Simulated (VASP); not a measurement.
OSZICAR of a VASP run on Zn$_{3}$N$_{2}$ (space group Ia-3):

OSZICAR:
```
       N       E                     dE             d eps       ncg     rms          rms(c)
DAV:   1     0.403712681825E+04    0.40371E+04   -0.13213E+05 14960   0.218E+03
DAV:   2     0.658882694556E+03   -0.33782E+04   -0.32317E+04 14960   0.583E+02
DAV:   3    -0.121035744656E+03   -0.77992E+03   -0.73298E+03 15268   0.229E+02
DAV:   4    -0.219595292523E+03   -0.98560E+02   -0.96136E+02 16952   0.827E+01
DAV:   5    -0.223008491614E+03   -0.34132E+01   -0.33873E+01 16608   0.149E+01    0.485E+01
DAV:   6    -0.186841477437E+03    0.36167E+02   -0.10875E+02 22660   0.749E+01    0.320E+01
DAV:   7    -0.190199377376E+03   -0.33579E+01   -0.46122E+01 16688   0.199E+01    0.186E+01
DAV:   8    -0.190050285242E+03    0.14909E+00   -0.11923E+01 20432   0.943E+00    0.680E+00
DAV:   9    -0.189186784251E+03    0.86350E+00   -0.26148E+00 20000   0.793E+00    0.194E+00
DAV:  10    -0.189214248121E+03   -0.27464E-01   -0.74833E-01 16420   0.183E+00    0.708E-01
DAV:  11    -0.189223923665E+03   -0.96755E-02   -0.24610E-02 17512   0.469E-01    0.725E-01
DAV:  12    -0.189215047984E+03    0.88757E-02   -0.14632E-02 20576   0.338E-01    0.190E-01
DAV:  13    -0.189214675869E+03    0.37211E-03   -0.48421E-03 17112   0.167E-01    0.676E-02
DAV:  14    -0.189214689437E+03   -0.13568E-04   -0.11995E-04 16720   0.327E-02    0.732E-02
DAV:  15    -0.189214764418E+03   -0.74980E-04   -0.40701E-05 15592   0.251E-02    0.102E-01
DAV:  16    -0.189214768619E+03   -0.42010E-05   -0.12077E-05 15264   0.785E-03    0.105E-01
DAV:  17    -0.189214812460E+03   -0.43841E-04   -0.14333E-05 16000   0.104E-02    0.104E-01
DAV:  18    -0.189214792609E+03    0.19850E-04   -0.11922E-05 17376   0.128E-02    0.136E-01
DAV:  19    -0.189214833767E+03   -0.41157E-04   -0.54695E-05 18200   0.332E-02    0.969E-02
DAV:  20    -0.189214856046E+03   -0.22279E-04   -0.16229E-05 18056   0.215E-02    0.135E-01
DAV:  21    -0.189214905915E+03   -0.49869E-04   -0.41658E-05 17728   0.433E-02    0.238E-01
DAV:  22    -0.189214847877E+03    0.58038E-04   -0.20999E-05 18080   0.229E-02    0.175E-01
DAV:  23    -0.189214704677E+03    0.14320E-03   -0.19418E-04 17360   0.472E-02    0.696E-02
DAV:  24    -0.189214633102E+03    0.71575E-04   -0.15885E-04 19112   0.326E-02    0.709E-02
DAV:  25    -0.189214624004E+03    0.90979E-05   -0.27832E-05 19536   0.190E-02    0.291E-02
DAV:  26    -0.189214624389E+03   -0.38541E-06   -0.26891E-06 11024   0.523E-03
   1 F= -.18921462E+03 E0= -.18920905E+03  d E =-.111440E-01
```

**Question.** Which electronic solver shows in the log?

**Answer.** It is blocked Davidson (ALGO = Normal, or the opening steps of other solvers). The INCAR had ALGO = Normal.

**Question.** Can the final energy be trusted as converged?

**Answer.** The run converged. It stopped with EDIFF = 1E-6, NELM = 100 (LDA (Ceperley-Alder, Perdew-Zunger), plane waves, VASP's LDA PAW potentials (set 64)).

The structure was generated: Zn3N2 was put into an ordered model structure, a phase also known from measurement. The cell was not relaxed at this level. The run is one of a series of settings (KPOINTS 8×8×8 Γ-centred mesh shifted by (0.5, 0.5, 0.5) against the base run), some of them coarse on purpose.
